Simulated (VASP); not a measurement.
# MoW (R-3m) in VASP: notebook

Runs on MoW. Level: PBE. Tasks: single point.

All numbers are computed with VASP 6.6.1; they aren't measurements. Logs are shortened: lines on timing, memory, paths and dates and some standing lists are left out, and cuts for length are marked.

## (1) Starting point

It takes space group R-3m (No. 166, trigonal). Conventional cell: a = 3.002 Å, b = 3.002 Å, c = 12.610 Å, α = 90.00°, β = 90.00°, γ = 120.00°. Mo (site symmetry -3m) is surrounded by 6 W at 2.72 Å and 6 Mo at 3.00 Å. W (site symmetry -3m) is surrounded by 6 Mo at 2.72 Å and 6 W at 3.00 Å.

The cell was built by a generator and needn't be a form met in nature.

## (2) Single point, PBE

The input, INCAR:

```
SYSTEM = MoW
PREC = Accurate ; ENCUT = 520
EDIFF = 1E-7 ; ISMEAR = 0
SIGMA = 0.1 ; LREAL = .FALSE.
LASPH = .TRUE. ; NELM = 100
ALGO = Normal ; ISIF = 2
LWAVE = .FALSE. ; LCHARG = .FALSE.
GGA = PE ; NBANDS = 21
```

The input, KPOINTS:

```
Automatic mesh
0
G
  24 24 24
  0 0 0
```

The input, POSCAR:

```
MoW
1.0
    1.5008110808      0.8664936815      4.2033670252
   -1.5008110808      0.8664936815      4.2033670252
    0.0000000000     -1.7329873630      4.2033670252
Mo W
1 1
Direct
    0.5000000000      0.5000000000      0.5000000000
    0.0000000000      0.0000000000      0.0000000000
```

Potentials or basis: VASP PAW PBE potentials, release 64 (Mo_sv, W_sv).

The run is started by

```sh
$ cat potpaw_PBE.64/Mo_sv/POTCAR potpaw_PBE.64/W_sv/POTCAR > POTCAR
$ mpirun -np 1 vasp_std > vasp.out
```

OUTCAR:

```text
SYSTEM = MoW
   PREC = Accurate
   ENCUT = 520
   EDIFF = 1E-7
   ISMEAR = 0
   LREAL = .FALSE.
   LASPH = .TRUE.
   NELM = 100
   ISIF = 2
   GGA = PE

 ion  position               nearest neighbor table
   1  0.500  0.500  0.500-   2 2.72   2 2.72   2 2.72   2 2.72   2 2.72   2 2.72
   2  0.000  0.000  0.000-   1 2.72   1 2.72   1 2.72   1 2.72   1 2.72   1 2.72

  LATTYP: Found a trigonal (rhomboedric) cell.
 ALAT       =     4.5465964797
 COS(alpha) =     0.7820739094

  Lattice vectors:

 A1 = (   1.5008110808,   0.8664936815,   4.2033670252)
 A2 = (  -1.5008110808,   0.8664936815,   4.2033670252)
 A3 = (   0.0000000000,  -1.7329873630,   4.2033670252)

Analysis of symmetry for initial positions (statically):
=====================================================================
 Subroutine PRICEL returns:
 Original cell was already a primitive cell.

 Routine SETGRP: Setting up the symmetry group for a
 trigonal (rhombohedral) supercell.

 Subroutine GETGRP returns: Found 12 space group operations
 (whereof 12 operations were pure point group operations)
 out of a pool of 12 trial point group operations.

The static configuration has the point symmetry D_3d.

Analysis of symmetry for dynamics (positions and initial velocities):
=====================================================================
 Subroutine PRICEL returns:
 Original cell was already a primitive cell.

 Routine SETGRP: Setting up the symmetry group for a
 trigonal (rhombohedral) supercell.

 Subroutine GETGRP returns: Found 12 space group operations
 (whereof 12 operations were pure point group operations)
 out of a pool of 12 trial point group operations.

The dynamic configuration has the point symmetry D_3d.

 Subroutine INISYM returns: Found 12 space group operations
 (whereof 12 operations are pure point group operations),
 and found     1 'primitive' translations

----------------------------------------------------------------------------------------

                                     Primitive cell

  volume of cell :      32.7974

  direct lattice vectors                    reciprocal lattice vectors
     1.500811081  0.866493681  4.203367025     0.333153191  0.192346084  0.079301506
    -1.500811081  0.866493681  4.203367025    -0.333153191  0.192346084  0.079301506
     0.000000000 -1.732987363  4.203367025     0.000000000 -0.384692169  0.079301506
[... 75 lines left out ...]
   PREC   = accura    normal or accurate (medium, high low for compatibility)
   ISTART =      0    job   : 0-new  1-cont  2-samecut
   ICHARG =      2    charge: 1-file 2-atom 10-const
   ISPIN  =      1    spin polarized calculation?
   LNONCOLLINEAR =      F non collinear calculations
   LSORBIT =      F    spin-orbit coupling
   LASPH  =      T    aspherical Exc in radial PAW
   ENCUT  =  520.0 eV  38.22 Ry    6.18 a.u.   8.45  8.45  8.45*2*pi/ulx,y,z
   NELM   =    100;   NELMIN=  2; NELMDL= -5     # of ELM steps
   EDIFF  = 0.1E-06   stopping-criterion for ELM
   LREAL  =      F    real-space projection
   EDIFFG = 0.1E-05   stopping-criterion for IOM
   NSW    =      0    number of steps for IOM
   IBRION =     -1    ionic relax: 0-MD 1-quasi-New 2-CG
   NFREE  =      0    steps in history (QN), initial steepest desc. (CG)
   ISIF   =      2    stress and relaxation
   ISYM   =      2    0-nonsym 1-usesym 2-fastsym
   POTIM  = 0.5000    time-step for ionic-motion
   TEBEG  =    0.0;   TEEND  =   0.0 temperature during run
   PSTRESS=    0.0 pullay stress
   NELECT =      28.0000    total number of electrons
   NUPDOWN=      -1.0000    fix difference up-down
   EMIN   =  10.00;   EMAX   =-10.00  energy-range for DOS
   EFERMI =   0.00;   METHOD = LEGACY
   ISMEAR =     0;   SIGMA  =   0.10  broadening in eV -4-tet -1-fermi 0-gaus
   EFERMI_NEDOS =   21; number of points for ismear=-14 and -15
   IALGO  =     38    algorithm
   IMIX   =      4    mixing-type and parameters
     AMIX     =   0.40;   BMIX     =  1.00
     AMIX_MAG =   1.60;   BMIX_MAG =  1.00
  volume/ion in A,a.u.               =      16.40       110.66
  Fermi-wavevector in a.u.,A,eV,Ry     =   1.553034  2.934808 32.816072  2.411913
  Thomas-Fermi vector in A             =   2.657323
   LORBIT       =      0    0 simple, 1 ext, 2 COOP (PROOUT), +10 PAW based schemes
   GGA     = PE    functional components
   LHFCALC =     F    Hartree Fock is set to
   AEXX    =    0.0000 exact exchange contribution
   IVDW    =     0    specifies the selected vdW correction
   LEPSILON=     F    determine dielectric tensor
   LRPA    =     F    only Hartree local field effects (RPA)
 non-spin polarized calculation
 Gauss-broadening in eV      SIGMA  =   0.10
  energy-cutoff  :      520.00
  volume of cell :       32.80
 maximum number of plane-waves:       906
 NGX is ok and might be reduce to    36
   NGX = 17   NGY = 17   NGZ = 17

 number of electron      28.0000001 magnetization

 Free energy of the ion-electron system (eV)
  ---------------------------------------------------
  ext. energy  EPLUGINS =         0.00000000
  ---------------------------------------------------
  free energy    TOTEN  =       -23.11515976 eV

  energy without entropy =      -23.10734919  energy(sigma->0) =      -23.11125448

 E-fermi :  11.1863     XC(G=0): -13.2596

 val. band max:       11.1858324535   @ k =  -0.2917   0.3750   0.2500
 cond. band min:      11.1863801990   @ k =  -0.2500   0.0417   0.0000
 fundamental gap:      0.0005477455
 Fermi energy:        11.1863190254

 k-point     1 :       0.0000    0.0000    0.0000
  band No.  band energies     occupation
      1     -62.7237      2.00000
      2     -49.5939      2.00000
      3     -27.1349      2.00000
      4     -26.6615      2.00000
      5     -26.6615      2.00000
      6     -23.5435      2.00000
[... 565 lines left out ...]
     20      18.7581      0.00000
     21      20.4511      0.00000

 [... further k-points ...]
[... 5 lines left out ...]
  --------------------------------------------------------------------------------------
  -------------------------------------------------------------------------------------
  Total        0.0857283      0.0857283      0.1293506      0.0000000     -0.0000000      0.0000000
  in kB        4.1878862      4.1878862      6.3188626      0.0000000     -0.0000000      0.0000000
  external PRESSURE =       4.8982117 kB  Pullay stress =       0.0000000 kB

 VOLUME and BASIS-vectors are now :
 -----------------------------------------------------------------------------
  energy-cutoff  :      520.00
  volume of cell :       32.80
      direct lattice vectors                 reciprocal lattice vectors
     1.500811081  0.866493681  4.203367025     0.333153191  0.192346084  0.079301506
    -1.500811081  0.866493681  4.203367025    -0.333153191  0.192346084  0.079301506
     0.000000000 -1.732987363  4.203367025     0.000000000 -0.384692169  0.079301506

 POSITION                                       TOTAL-FORCE (eV/Angst)
 -----------------------------------------------------------------------------------
      0.00000      0.00000      6.30505         0.000000      0.000000      0.000000
      0.00000      0.00000      0.00000         0.000000     -0.000000     -0.000000
 -----------------------------------------------------------------------------------
    total drift:                                0.000000     -0.000000      0.000000

  FREE ENERGIE OF THE ION-ELECTRON SYSTEM (eV)
  ---------------------------------------------------
  free  energy   TOTEN  =       -23.1151597642 eV

  energy  without entropy=      -23.1073491858  energy(sigma->0) =      -23.11125448
```

OSZICAR:

```text
N       E                     dE             d eps       ncg     rms          rms(c)
DAV:   1     0.278189301094E+03    0.27819E+03   -0.16044E+04 55194   0.147E+03
DAV:   2    -0.160198931958E+02   -0.29421E+03   -0.28586E+03 61127   0.448E+02
DAV:   3    -0.242579531727E+02   -0.82381E+01   -0.80851E+01 63441   0.745E+01
DAV:   4    -0.243230516066E+02   -0.65098E-01   -0.65038E-01 60059   0.703E+00
DAV:   5    -0.243236385862E+02   -0.58698E-03   -0.58698E-03 63459   0.678E-01    0.233E+01
DAV:   6    -0.233212379510E+02    0.10024E+01   -0.15397E+00 59416   0.113E+01    0.818E+00
DAV:   7    -0.231311291093E+02    0.19011E+00   -0.57293E-01 62953   0.626E+00    0.105E+00
DAV:   8    -0.231240043843E+02    0.71247E-02   -0.10479E-01 61531   0.176E+00    0.986E-01
DAV:   9    -0.231152063059E+02    0.87981E-02   -0.25383E-02 60836   0.106E+00    0.200E-01
DAV:  10    -0.231151596085E+02    0.46697E-04   -0.66553E-04 59051   0.233E-01    0.837E-02
DAV:  11    -0.231151609934E+02   -0.13849E-05   -0.58960E-05 61501   0.614E-02    0.144E-02
DAV:  12    -0.231151603087E+02    0.68473E-06   -0.35743E-06 59911   0.156E-02    0.848E-03
DAV:  13    -0.231151597873E+02    0.52142E-06   -0.67763E-07 61081   0.743E-03    0.694E-04
DAV:  14    -0.231151597642E+02    0.23054E-07   -0.14769E-08 29068   0.109E-03
   1 F= -.23115160E+02 E0= -.23111254E+02  d E =-.781058E-02
```

It took 15 min on 1 thread of AMD EPYC 9R45 (Zen 5), shared host; peak memory 0.91 GiB.

What came out:

* Free energy: -23.1152 eV
* Pressure: 0.5 GPa
* Band gap on the k mesh: none (metal or under the smearing width)

Stress tensor (GPa, compression positive):
```
0.42 0.00 0.00
0.00 0.42 0.00
0.00 0.00 0.63
```

Spin-orbit coupling is left out, which matters for the levels of W.

## (3) Single point, PBE, collinear spin, typed start

This run uses another cell than the first one, of 16.33 Å³/atom, 0.996 times its volume.

The input, INCAR:

```
SYSTEM = MoW
PREC = Accurate ; ENCUT = 520
EDIFF = 1E-6 ; ISMEAR = 0
SIGMA = 0.1 ; LREAL = .FALSE.
LASPH = .TRUE. ; NELM = 150
ALGO = Normal ; ISIF = 2
LWAVE = .FALSE. ; LCHARG = .FALSE.
ISPIN = 2 ; MAGMOM = 1 0
LORBIT = 11 ; LMAXMIX = 4
GGA = PE ; NBANDS = 25
```

The input, KPOINTS:

```
Automatic mesh
0
G
  6 6 6
  0 0 0
```

The input, POSCAR:

```
MoW
1.0
    1.4966700820      0.8641028747      4.2078679909
   -1.4966700820      0.8641028747      4.2078679909
    0.0000000000     -1.7282057494      4.2078679909
Mo W
1 1
Direct
    0.5000000000      0.5000000000      0.5000000000
    0.0000000000      0.0000000000      0.0000000000
```

Potentials or basis: VASP PAW PBE potentials, release 64 (Mo_sv, W_sv).

The run is started by

```sh
$ cat potpaw_PBE.64/Mo_sv/POTCAR potpaw_PBE.64/W_sv/POTCAR > POTCAR
$ mpirun -np 1 vasp_std > vasp.out
```

Run time: 55 s. Hardware: 1 thread of AMD EPYC 9R45 (Zen 5), shared host; peak memory 0.23 GiB.

It converged, with:

- Free energy: -23.1366 eV
- Pressure: 0.4 GPa
- Band gap on the k mesh: none (metal or under the smearing width)
- Net moment: 0.00 μB per cell
- Valence electrons inside the program's atomic spheres: Mo 12.53; W 12.03

Stress tensor (GPa, compression positive):
```
0.30 0.00 0.00
0.00 0.30 0.00
0.00 0.00 0.62
```

Levels at points of the mesh, in eV from the Fermi level:
Spin up:
| k point | band 11 | band 12 | band 13 | band 14 | band 15 | band 16 | band 17 | band 18 |
| --- | --- | --- | --- | --- | --- | --- | --- | --- |
| (0.00, 0.00, 0.00) | -2.03 | -2.03 | -1.79 | -1.79 | 0.82 | 2.24 | 2.24 | 2.44 |
| (0.50, 0.00, 0.00) | -2.70 | -2.56 | -1.13 | -1.04 | 0.17 | 0.59 | 2.93 | 3.89 |
| (0.50, 0.50, 0.00) | -4.67 | -2.22 | 0.29 | 0.47 | 2.81 | 3.29 | 3.85 | 4.04 |
| (0.50, 0.50, 0.50) | -1.01 | -0.95 | -0.76 | -0.76 | -0.59 | -0.59 | 1.01 | 1.01 |
Spin down:
| k point | band 12 | band 13 | band 14 | band 15 | band 16 | band 17 |
| --- | --- | --- | --- | --- | --- | --- |
| (0.00, 0.00, 0.00) | -2.03 | -1.79 | -1.79 | 0.82 | 2.24 | 2.24 |
| (0.50, 0.00, 0.00) | -2.56 | -1.13 | -1.04 | 0.17 | 0.59 | 2.93 |
| (0.50, 0.50, 0.00) | -2.22 | 0.29 | 0.47 | 2.81 | 3.29 | 3.85 |
| (0.50, 0.50, 0.50) | -0.95 | -0.76 | -0.76 | -0.59 | -0.59 | 1.01 |

Caveat: the k mesh is coarse (spacing up to 0.41 Å⁻¹), so the values aren't converged.
